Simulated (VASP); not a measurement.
# Na2Ca2C3O9 in VASP: a series of runs

Runs on Na2Ca2C3O9. Level: PBE. Tasks: single point, molecular dynamics.

Program: VASP 6.6.1. These are calculated values, not measurements. Logs are shortened: lines on timing, memory, paths and dates and some standing lists are left out, and cuts for length are marked.

## 1. Starting point

The cell holds a slab with vacuum, 16 atoms: a = 4.901 Å, b = 6.604 Å, c = 14.615 Å, α = 90.00°, β = 90.00°, γ = 91.02°.

The cell was built by a generator and needn't be a form met in nature.

## 2. Single point, PBE

Contents of INCAR:

```
SYSTEM = Na2Ca2C3O9
ALGO = Fast
EDIFF = 1E-7
ENCUT = 520
GGA = PE
ISIF = 2
ISMEAR = -1
LASPH = .TRUE.
LCHARG = .FALSE.
LREAL = Auto
LWAVE = .FALSE.
NBANDS = 64
NELM = 100
PREC = Accurate
SIGMA = 0.1
```

Contents of KPOINTS:

```
k-points
0
G
  3 2 1
  0 0 0
```

Contents of POSCAR:

```
Na2Ca2C3O9
1.0
    4.9007010000      0.0000000000      0.0000000000
   -0.1170120000      6.6025370000      0.0000000000
    0.0000000000      0.0000000000     14.6151350000
O C Ca Na
9 3 2 2
Direct
    0.5205999236      0.5469829249      0.3319400060
    0.5023019695      0.0983297784      0.1766854018
    0.2662997598      0.8268938137      0.0475531701
    0.7385120107      0.3957931625      0.1706827888
    0.7280636641      0.8238584653      0.0426474336
    0.2713990177      0.3976638071      0.1739140282
    0.0146929679      0.8070953635      0.2415008825
    0.0086923664      0.8208447753      0.3921818033
    0.0107008575      0.1154642526      0.3082653017
    0.5037299176      0.8595845809      0.0116336934
    0.4950856967      0.2876112622      0.1783234298
    0.0094896974      0.9176680116      0.3192632843
    0.0106104615      0.0733146971      0.1375111485
    0.0070037221      0.4803109774      0.3140692850
    0.5141181139      0.7381392940      0.1990865633
    0.9909185246      0.5420504270      0.0699431103
```

Potentials or basis: VASP PAW PBE potentials, release 64 (O, C, Ca_sv, Na_pv).

Command:

```sh
$ cat potpaw_PBE.64/O/POTCAR potpaw_PBE.64/C/POTCAR potpaw_PBE.64/Ca_sv/POTCAR potpaw_PBE.64/Na_pv/POTCAR > POTCAR
$ mpirun -np 1 vasp_std > vasp.out
```

OUTCAR:

```text
SYSTEM = Na2Ca2C3O9
   EDIFF = 1E-7
   ENCUT = 520
   GGA = PE
   ISIF = 2
   ISMEAR = -1
   LASPH = .TRUE.
   LREAL = Auto
   NELM = 100
   PREC = Accurate

 ion  position               nearest neighbor table
   1  0.521  0.547  0.332-  15 2.32  14 2.45  14 2.56
   2  0.502  0.098  0.177-  11 1.25  13 2.48  13 2.56
   3  0.266  0.827  0.048-  10 1.29  16 2.32  13 2.45
   4  0.739  0.396  0.171-  11 1.38  16 2.14  14 2.53
   5  0.728  0.824  0.043-  10 1.22  16 2.32  13 2.54
   6  0.271  0.398  0.174-  11 1.33  16 2.27  14 2.49  13 2.53
   7  0.015  0.807  0.242-  12 1.35  13 2.32  14 2.40
   8  0.009  0.821  0.392-  12 1.24  14 2.52
   9  0.011  0.115  0.308-  12 1.32  14 2.41  13 2.51
  10  0.504  0.860  0.012-   5 1.22   3 1.29
  11  0.495  0.288  0.178-   2 1.25   6 1.33   4 1.38
  12  0.009  0.918  0.319-   8 1.24   9 1.32   7 1.35
  13  0.011  0.073  0.138-   7 2.32   3 2.45   2 2.48   9 2.51   6 2.53   5 2.54   2 2.56
  14  0.007  0.480  0.314-   7 2.40   9 2.41   1 2.45   6 2.49   8 2.52   4 2.53   1 2.56
  15  0.514  0.738  0.199-   1 2.32
  16  0.991  0.542  0.070-   4 2.14   6 2.27   5 2.32   3 2.32

  LATTYP: Found a simple monoclinic cell.
 ALAT       =     4.9007010000
 B/A-ratio  =     2.9822539673
 C/A-ratio  =     1.3474753465
 COS(beta)  =    -0.0177194961

  Lattice vectors:

 A1 = (   4.9007010000,   0.0000000000,   0.0000000000)
 A2 = (   0.0000000000,   0.0000000000, -14.6151350000)
 A3 = (  -0.1170120000,   6.6025370000,   0.0000000000)

Analysis of symmetry for initial positions (statically):
=====================================================================
 Subroutine PRICEL returns:
 Original cell was already a primitive cell.

 Routine SETGRP: Setting up the symmetry group for a
 simple monoclinic supercell.

 Subroutine GETGRP returns: Found  1 space group operations
 (whereof  1 operations were pure point group operations)
 out of a pool of  4 trial point group operations.

The static configuration has the point symmetry C_1 .

Analysis of symmetry for dynamics (positions and initial velocities):
=====================================================================
 Subroutine PRICEL returns:
 Original cell was already a primitive cell.

 Routine SETGRP: Setting up the symmetry group for a
 simple monoclinic supercell.

 Subroutine GETGRP returns: Found  1 space group operations
 (whereof  1 operations were pure point group operations)
 out of a pool of  4 trial point group operations.

The dynamic configuration has the point symmetry C_1 .

 Subroutine INISYM returns: Found  1 space group operations
 (whereof  1 operations are pure point group operations),
 and found     1 'primitive' translations

----------------------------------------------------------------------------------------

                                     Primitive cell

  volume of cell :     472.9028

  direct lattice vectors                    reciprocal lattice vectors
     4.900701000  0.000000000  0.000000000     0.204052441  0.003616274  0.000000000
    -0.117012000  6.602537000  0.000000000     0.000000000  0.151456932  0.000000000
     0.000000000  0.000000000 14.615135000     0.000000000  0.000000000  0.068422221

  length of vectors
     4.900701000  6.603573778 14.615135000     0.204084482  0.151456932  0.068422221

  position of ions in fractional coordinates (direct lattice)
     0.520599924  0.546982925  0.331940006
     0.502301970  0.098329778  0.176685402
     0.266299760  0.826893814  0.047553170
     0.738512011  0.395793162  0.170682789
     0.728063664  0.823858465  0.042647434
     0.271399018  0.397663807  0.173914028
[... 8 lines left out ...]
     0.514118114  0.738139294  0.199086563
     0.990918525  0.542050427  0.069943110

  ion indices of the primitive-cell ions
   primitive index   ion index
                 1           1
                 2           2
                 3           3
                 4           4
                 5           5
                 6           6
[... 8 lines left out ...]
                15          15
                16          16

----------------------------------------------------------------------------------------

 KPOINTS: k-points

Automatic generation of k-mesh.
 Grid dimensions read from file:
 generate k-points for:    3    2    1

 Generating k-lattice:

  Cartesian coordinates                     Fractional coordinates (reciprocal lattice)
     0.068017480  0.001205425  0.000000000     0.333333333  0.000000000  0.000000000
     0.000000000  0.075728466  0.000000000     0.000000000  0.500000000  0.000000000
     0.000000000  0.000000000  0.068422221     0.000000000  0.000000000  1.000000000

  Length of vectors
     0.068028161  0.075728466  0.068422221

  Shift w.r.t. Gamma in fractional coordinates (k-lattice)
     0.000000000  0.000000000  0.000000000

 Subroutine IBZKPT returns following result:
 ===========================================

 Found      4 irreducible k-points:

 Following reciprocal coordinates:
            Coordinates               Weight
  0.000000  0.000000  0.000000      1.000000
  0.333333  0.000000  0.000000      2.000000
  0.000000  0.500000  0.000000      1.000000
  0.333333  0.500000  0.000000      2.000000
   k-points           NKPTS =      4   k-points in BZ     NKDIM =      4   number of bands    NBANDS=     64
   number of dos      NEDOS =    301   number of ions     NIONS =     16
   total plane-waves  NPLWV = 201600
   dimension x,y,z NGX =    36 NGY =   50 NGZ =  112
   dimension x,y,z NGXF=    72 NGYF=  100 NGZF=  224
   ions per type =               9   3   2   2
   NGX,Y,Z   is equivalent  to a cutoff of  12.21, 12.59, 12.74 a.u.
   NGXF,Y,Z  is equivalent  to a cutoff of  24.42, 25.18, 25.48 a.u.
 SYSTEM =  Na2Ca2C3O9
   PREC   = accura    normal or accurate (medium, high low for compatibility)
   ISTART =      0    job   : 0-new  1-cont  2-samecut
   ICHARG =      2    charge: 1-file 2-atom 10-const
   ISPIN  =      1    spin polarized calculation?
   LNONCOLLINEAR =      F non collinear calculations
   LSORBIT =      F    spin-orbit coupling
   LASPH  =      T    aspherical Exc in radial PAW
   ENCUT  =  520.0 eV  38.22 Ry    6.18 a.u.   9.11 12.28 27.17*2*pi/ulx,y,z
   NELM   =    100;   NELMIN=  2; NELMDL= -5     # of ELM steps
   EDIFF  = 0.1E-06   stopping-criterion for ELM
   LREAL  =      T    real-space projection
   EDIFFG = 0.1E-05   stopping-criterion for IOM
   NSW    =      0    number of steps for IOM
   IBRION =     -1    ionic relax: 0-MD 1-quasi-New 2-CG
   NFREE  =      0    steps in history (QN), initial steepest desc. (CG)
   ISIF   =      2    stress and relaxation
   ISYM   =      2    0-nonsym 1-usesym 2-fastsym
   POTIM  = 0.5000    time-step for ionic-motion
   TEBEG  =    0.0;   TEEND  =   0.0 temperature during run
   PSTRESS=    0.0 pullay stress
   NELECT =     100.0000    total number of electrons
   NUPDOWN=      -1.0000    fix difference up-down
   EMIN   =  10.00;   EMAX   =-10.00  energy-range for DOS
   EFERMI =   0.00;   METHOD = LEGACY
   ISMEAR =    -1;   SIGMA  =   0.10  broadening in eV -4-tet -1-fermi 0-gaus
   EFERMI_NEDOS =   21; number of points for ismear=-14 and -15
   IALGO  =     68    algorithm
   IMIX   =      4    mixing-type and parameters
     AMIX     =   0.40;   BMIX     =  1.00
     AMIX_MAG =   1.60;   BMIX_MAG =  1.00
  volume/ion in A,a.u.               =      29.56       199.46
  Fermi-wavevector in a.u.,A,eV,Ry     =   0.975328  1.843103 12.942753  0.951265
  Thomas-Fermi vector in A             =   2.105859
   LORBIT       =      0    0 simple, 1 ext, 2 COOP (PROOUT), +10 PAW based schemes
   GGA     = PE    functional components
   LHFCALC =     F    Hartree Fock is set to
   AEXX    =    0.0000 exact exchange contribution
   IVDW    =     0    specifies the selected vdW correction
   LEPSILON=     F    determine dielectric tensor
   LRPA    =     F    only Hartree local field effects (RPA)
 non-spin polarized calculation
 RMM-DIIS sequential band-by-band and
  energy-cutoff  :      520.00
  volume of cell :      472.90
 maximum number of plane-waves:     12746
   NGX = 19   NGY = 25   NGZ = 55

 number of electron      99.9999999 magnetization

 number of electron     100.0000000 magnetization

 Free energy of the ion-electron system (eV)
  ---------------------------------------------------
  ext. energy  EPLUGINS =         0.00000000
  ---------------------------------------------------
  free energy    TOTEN  =      -103.87538480 eV

  energy without entropy =     -103.52264492  energy(sigma->0) =     -103.69901486

 E-fermi :  -2.2144     XC(G=0):  -4.7519

 val. band max:       -2.2278544226   @ k =   0.0000   0.5000   0.0000
 cond. band min:      -2.1999339646   @ k =   0.3333   0.0000   0.0000
 fundamental gap:      0.0279204580
 Fermi energy:        -2.2143830150

 k-point     1 :       0.0000    0.0000    0.0000
  band No.  band energies     occupation
      1     -42.2963      2.00000
      2     -40.7910      2.00000
      3     -26.1739      2.00000
      4     -26.0484      2.00000
      5     -25.9954      2.00000
      6     -25.8202      2.00000
[... 54 lines left out ...]
     61       3.7330      0.00000
     62       4.2982      0.00000

 k-point     2 :       0.3333    0.0000    0.0000
  band No.  band energies     occupation
      1     -42.2957      2.00000
      2     -40.7907      2.00000
      3     -26.1324      2.00000
      4     -26.0542      2.00000
      5     -26.0090      2.00000
      6     -25.8003      2.00000
[... 54 lines left out ...]
     61       3.8060      0.00000
     62       4.3963      0.00000

 k-point     3 :       0.0000    0.5000    0.0000
  band No.  band energies     occupation
      1     -42.2963      2.00000
      2     -40.7910      2.00000
      3     -26.1710      2.00000
      4     -26.0492      2.00000
      5     -25.9950      2.00000
      6     -25.8191      2.00000
[... 54 lines left out ...]
     61       3.7969      0.00000
     62       4.0131      0.00000

 k-point     4 :       0.3333    0.5000    0.0000
  band No.  band energies     occupation
      1     -42.2957      2.00000
      2     -40.7906      2.00000
      3     -26.1251      2.00000
      4     -26.0509      2.00000
      5     -26.0085      2.00000
      6     -25.8142      2.00000
[... 54 lines left out ...]
     61       3.7912      0.00000
     62       4.5403      0.00000
 [bands above 62 left out]

------------------------ aborting loop because EDIFF is reached ----------------------------------------

  FORCE on cell =-STRESS in cart. coord.  units (eV):
  Direction    XX          YY          ZZ          XY          YZ          ZX
  --------------------------------------------------------------------------------------
  -------------------------------------------------------------------------------------
  Total       -0.4897275     -1.7369207      2.0759625      0.2366575     -1.2690856      1.2339500
  in kB       -1.6591790     -5.8846236      7.0332847      0.8017868     -4.2996155      4.1805775
  external PRESSURE =      -0.1701726 kB  Pullay stress =       0.0000000 kB

 VOLUME and BASIS-vectors are now :
 -----------------------------------------------------------------------------
  energy-cutoff  :      520.00
  volume of cell :      472.90
      direct lattice vectors                 reciprocal lattice vectors
     4.900701000  0.000000000  0.000000000     0.204052441  0.003616274  0.000000000
    -0.117012000  6.602537000  0.000000000     0.000000000  0.151456932  0.000000000
     0.000000000  0.000000000 14.615135000     0.000000000  0.000000000  0.068422221

 POSITION                                       TOTAL-FORCE (eV/Angst)
 -----------------------------------------------------------------------------------
      2.48730      3.61148      4.85135        -0.070122     -0.337105     -0.059005
      2.45013      0.64923      2.58228        -0.428440     -1.020045     -0.041832
      1.20830      5.45960      0.69500         1.480199      0.282267     -1.015362
      3.57291      2.61324      2.49455        -2.035601     -1.799954     -0.097882
      3.47162      5.43956      0.62330         1.663812     -0.263007      0.391935
      1.28351      2.62559      2.54178         0.970872     -1.716012     -0.432459
[... 8 lines left out ...]
      2.43317      4.87359      2.90968        -0.099717     -0.149872      0.682061
      4.79277      3.57891      1.02223         0.248562      0.592741     -0.133611
 -----------------------------------------------------------------------------------
    total drift:                               -0.001072      0.004239     -0.009423

  FREE ENERGIE OF THE ION-ELECTRON SYSTEM (eV)
  ---------------------------------------------------
  free  energy   TOTEN  =      -103.8753847959 eV

  energy  without entropy=     -103.5226449239  energy(sigma->0) =     -103.69901486
```

Run time: 4.4 min. Hardware: 1 thread of AMD EPYC 9R45 (Zen 5), shared host; peak memory 0.47 GiB.

Results:

```
Free energy            : -103.8754 eV
Largest force          : 4.548 eV/Å
Band gap on the k mesh : none (metal or under the smearing width)
```

Forces on the atoms (eV/Å):
```
O   -0.070 -0.337 -0.059
O   -0.428 -1.020 -0.042
O    1.480  0.282 -1.015
O   -2.036 -1.800 -0.098
O    1.664 -0.263  0.392
O    0.971 -1.716 -0.432
O   -0.133  0.059 -1.404
O   -0.042 -0.042  0.770
O   -0.078 -0.821 -0.198
C   -3.201  0.106  0.133
C    1.774  4.087 -0.913
C    0.172  0.963 -0.031
Ca  -0.176  0.012  1.528
Ca  -0.046  0.046  0.821
Na  -0.100 -0.150  0.682
Na   0.249  0.593 -0.134
```

Levels at points of the mesh, in eV from the Fermi level:
| k point | band 48 | band 49 | band 50 | band 51 | band 52 | band 53 |
| --- | --- | --- | --- | --- | --- | --- |
| (0.00, 0.00, 0.00) | -0.23 | -0.21 | -0.20 | -0.04 | 2.14 | 2.91 |
| (0.00, 0.50, 0.00) | -0.24 | -0.19 | -0.13 | -0.01 | 2.33 | 2.82 |

Caveat: the k mesh is coarse (spacing up to 0.48 Å⁻¹), so the values aren't converged; the standard files for N, O and F lose accuracy on very short bonds.

## 3. Single point, PBE

Contents of INCAR:

```
  PREC = Accurate
  ENCUT = 520
  EDIFF = 1E-6
  ISMEAR = -1
  SIGMA = 0.1
  LREAL = Auto
  LASPH = True
  NELM = 100
  ALGO = Fast
  ISIF = 2
  LWAVE = False
  LCHARG = False
  GGA = PE
  NBANDS = 64
```

Contents of KPOINTS:

```
Automatic mesh
0
Gamma
  3 2 1
```

Contents of POSCAR:

```
Na2Ca2C3O9
1.0
    4.9007010000      0.0000000000      0.0000000000
   -0.1170120000      6.6025370000      0.0000000000
    0.0000000000      0.0000000000     14.6151350000
O C Ca Na
9 3 2 2
Direct
    0.5158618928      0.5371491292      0.3308182237
    0.4883709945      0.0920608245      0.1752619459
    0.2602299960      0.8317557327      0.0448056758
    0.7473344370      0.3932043092      0.1656796191
    0.7340940961      0.8238528614      0.0390226296
    0.2706603804      0.3855125689      0.1713982799
    0.0118186352      0.8086743020      0.2326399996
    0.0102760782      0.8227360180      0.3954770175
    0.0168458213      0.1098633752      0.3057465429
    0.4886301815      0.8579070439      0.0168395981
    0.5068116852      0.2954614264      0.1744108419
    0.0161288076      0.9172175786      0.3200156550
    0.0070744721      0.0754868924      0.1402043156
    0.0092793047      0.4849596451      0.3172104124
    0.5148640692      0.7386324378      0.2029470135
    0.9946795569      0.5462439665      0.0719075807
```

Potentials or basis: VASP PAW PBE potentials, release 64 (O, C, Ca_sv, Na_pv).

Command:

```sh
$ cat potpaw_PBE.64/O/POTCAR potpaw_PBE.64/C/POTCAR potpaw_PBE.64/Ca_sv/POTCAR potpaw_PBE.64/Na_pv/POTCAR > POTCAR
$ mpirun -np 1 vasp_std > vasp.out
```

It took 4 min on 1 thread of AMD EPYC 9R45 (Zen 5), shared host; peak memory 0.47 GiB.

The run converged. Its results:

```
Free energy            : -104.0636 eV
Largest force          : 3.798 eV/Å
Band gap on the k mesh : none (metal or under the smearing width)
```

Forces in eV/Å, atoms in the order of the input:
```
O   -0.018 -0.330 -0.085
O    1.286  2.226 -0.297
O   -1.395 -0.607  0.522
O   -2.551 -1.681  0.161
O   -2.102  0.132 -0.395
O    1.351  0.299 -0.591
O    0.050 -0.298  1.642
O    0.176  0.288 -1.891
O   -0.053  0.032  0.204
C    3.640  0.530 -0.948
C   -0.173 -1.205 -0.492
C   -0.352 -0.235 -0.328
Ca  -0.197  0.182  1.334
Ca   0.033  0.076  0.612
Na  -0.054 -0.019  0.751
Na   0.360  0.612 -0.200
```

Levels at points of the mesh, in eV from the Fermi level:
| k point | band 47 | band 48 | band 49 | band 50 | band 51 | band 52 | band 53 | band 54 |
| --- | --- | --- | --- | --- | --- | --- | --- | --- |
| (0.00, 0.00, 0.00) | -0.93 | -0.23 | -0.23 | -0.20 | -0.06 | 1.88 | 2.42 | 3.41 |
| (0.00, 0.50, 0.00) | -1.02 | -0.24 | -0.20 | -0.13 | 0.00 | 2.08 | 2.35 | 3.39 |

Caveat: the k mesh is coarse (spacing up to 0.48 Å⁻¹), so the values aren't converged; the standard files for N, O and F lose accuracy on very short bonds.

(Continued in part 2 of 2.)
